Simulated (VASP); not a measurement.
Here is the system:

```
CELL_PARAMETERS angstrom
      5.22439     0.00000     0.00000
      0.00000     5.22439     0.00000
      0.00000     0.00000     5.22439
ATOMIC_POSITIONS crystal
  K  0.00000 0.50000 0.50000
  K  0.50000 0.00000 0.50000
  K  0.50000 0.50000 0.00000
  Au 0.00000 0.00000 0.00000
  O  0.50000 0.50000 0.50000
```

Level of theory: r2SCAN meta-GGA, VASP's PBE PAW potentials (set 64) (plane waves; VASP). Run with 520 eV cut-off, 10×10×10 Γ-centred mesh, Gaussian smearing of 0.010 eV, potentials K_sv Au O.

Unless said otherwise, spin-orbit coupling is left out, though it shifts the bands of the heavy elements here.

### Question
Predict the energy per atom (σ→0), band gap (on the k-mesh) with the smallest direct gap where there is one.

### Answer

The band gap (on the k-mesh) comes out as 0.71 eV, the smallest direct gap (on the k-mesh) is 0.77 eV and the energy per atom (σ→0) comes out as -15.754 eV/atom.

The absolute energy has meaning only against runs of the same code, potentials and settings.

The structure comes from a computed database's K3AuO entry (Pm-3m); how it stands against other phases isn't given here. The cell was not relaxed at this level.
